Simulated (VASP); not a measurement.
Method: PBE GGA, VASP's PBE PAW potentials (set 64) (plane waves; VASP 6.6.1).

The input files of a VASP run:

POSCAR:
```
CdS
1
    0.0000000000     3.0018140000     3.0018140000
    3.0018140000     0.0000000000     3.0018140000
    3.0018140000     3.0018140000     0.0000000000
Cd S
1 1
Direct
  0.0000000000   0.0000000000   0.0000000000
  0.2500000000   0.2500000000   0.2500000000
```

INCAR:
```
SYSTEM = CdS
PREC = Accurate
ENCUT = 300
EDIFF = 1E-6
NELM = 100
ALGO = Normal
LREAL = .FALSE.
LASPH = .TRUE.
ISMEAR = 0
SIGMA = 0.05
GGA = PE
LMAXMIX = 4
LWAVE = .FALSE.
LCHARG = .FALSE.
ISIF = 2
```

### KPOINTS
```
Automatic mesh
0
Gamma
5 5 5
0 0 0
```

POTCAR, in this order: Cd S (PBE.64 set). Program: vasp_std.

Output

File OUTCAR:
```
 ion  position               nearest neighbor table
   1  0.000  0.000  0.000-   2 2.60   2 2.60   2 2.60   2 2.60
   2  0.250  0.250  0.250-   1 2.60   1 2.60   1 2.60   1 2.60
  LATTYP: Found a face centered cubic cell.
 ALAT       =     6.0036280000
 Subroutine PRICEL returns:
 Original cell was already a primitive cell.
 Subroutine GETGRP returns: Found 24 space group operations
The static configuration has the point symmetry T_d .
The dynamic configuration has the point symmetry T_d .
 Subroutine INISYM returns: Found 24 space group operations
 Subroutine IBZKPT returns following result:
 Found     10 irreducible k-points:

 Following reciprocal coordinates:
            Coordinates               Weight
  0.000000  0.000000  0.000000      1.000000
  0.200000  0.000000  0.000000      8.000000
  0.400000  0.000000  0.000000      8.000000
  0.200000  0.200000  0.000000      6.000000
  0.400000  0.200000  0.000000     24.000000
 -0.400000  0.200000  0.000000     24.000000
 -0.200000  0.200000  0.000000     12.000000
  0.400000  0.400000  0.000000      6.000000
 -0.400000  0.400000  0.000000     12.000000
 -0.400000  0.400000  0.200000     24.000000
   k-points           NKPTS =     10   k-points in BZ     NKDIM =     10   number of bands    NBANDS=     13
   number of dos      NEDOS =    301   number of ions     NIONS =      2
   total plane-waves  NPLWV =  13824
   dimension x,y,z NGX =    24 NGY =   24 NGZ =   24
   dimension x,y,z NGXF=    48 NGYF=   48 NGZF=   48
   ions per type =               1   1
   PREC   = accura    normal or accurate (medium, high low for compatibility)
   ISTART =      0    job   : 0-new  1-cont  2-samecut
   ICHARG =      2    charge: 1-file 2-atom 10-const
   ISPIN  =      1    spin polarized calculation?
   LNONCOLLINEAR =      F non collinear calculations
   LSORBIT =      F    spin-orbit coupling
   INIWAV =      1    electr: 0-lowe 1-rand  2-diag
   ENCUT  =  300.0 eV  22.05 Ry    4.70 a.u.   6.00  6.00  6.00*2*pi/ulx,y,z
...
```

File OSZICAR:
```
       N       E                     dE             d eps       ncg     rms          rms(c)
DAV:   1     0.769615509495E+02    0.76962E+02   -0.69499E+03   260   0.805E+02
DAV:   2    -0.368921655479E+01   -0.80651E+02   -0.77531E+02   325   0.238E+02
DAV:   3    -0.667408272041E+01   -0.29849E+01   -0.29813E+01   290   0.477E+01
DAV:   4    -0.669579370173E+01   -0.21711E-01   -0.21709E-01   310   0.392E+00
DAV:   5    -0.669609766969E+01   -0.30397E-03   -0.30397E-03   290   0.454E-01    0.722E+00
DAV:   6    -0.614490077549E+01    0.55120E+00   -0.10784E+00   326   0.128E+01    0.584E+00
DAV:   7    -0.612572940004E+01    0.19171E-01   -0.19127E-01   260   0.334E+00    0.295E+00
DAV:   8    -0.612524421789E+01    0.48518E-03   -0.16572E-02   275   0.175E+00    0.237E-01
DAV:   9    -0.612514060515E+01    0.10361E-03   -0.21741E-03   290   0.692E-01    0.678E-02
DAV:  10    -0.612532587927E+01   -0.18527E-03   -0.27017E-04   265   0.150E-01    0.839E-02
DAV:  11    -0.612541644339E+01   -0.90564E-04   -0.14031E-04   275   0.107E-01    0.194E-02
DAV:  12    -0.612540656904E+01    0.98743E-05   -0.30493E-05   322   0.732E-02    0.678E-03
DAV:  13    -0.612540762309E+01   -0.10540E-05   -0.35891E-06   270   0.130E-02    0.742E-03
DAV:  14    -0.612540751669E+01    0.10640E-06   -0.11784E-07   175   0.315E-03
   1 F= -.61254075E+01 E0= -.61254075E+01  d E =-.263558E-16
```

File OUTCAR:
```
------------------------ aborting loop because EDIFF is reached ----------------------------------------
  FORCE on cell =-STRESS in cart. coord.  units (eV):
  Direction    XX          YY          ZZ          XY          YZ          ZX
  --------------------------------------------------------------------------------------
  Total       -0.5844786     -0.5844786     -0.5844786      0.0000000      0.0000000      0.0000000
  in kB      -17.3100307    -17.3100307    -17.3100307      0.0000000      0.0000000      0.0000000
  external PRESSURE =     -17.3100307 kB  Pullay stress =       0.0000000 kB
  volume of cell :       54.10
      direct lattice vectors                 reciprocal lattice vectors
     0.000000000  3.001814000  3.001814000    -0.166565950  0.166565950  0.166565950
     3.001814000  0.000000000  3.001814000     0.166565950 -0.166565950  0.166565950
     3.001814000  3.001814000  0.000000000     0.166565950  0.166565950 -0.166565950
  FREE ENERGIE OF THE ION-ELECTRON SYSTEM (eV)
  ---------------------------------------------------
  free  energy   TOTEN  =        -6.1254075167 eV

  energy  without entropy=       -6.1254075167  energy(sigma->0) =       -6.12540752
```
(Selected blocks of OUTCAR.)

At this cut-off the stress carries a Pulay error, which pulls relaxed volumes low.

The structure is zinc-blende CdS from a computed database's entry, with the cell scaled, so the pressure isn't that of the entry's own cell; how this phase stands against other phases isn't given here. The cell was not relaxed at this level.
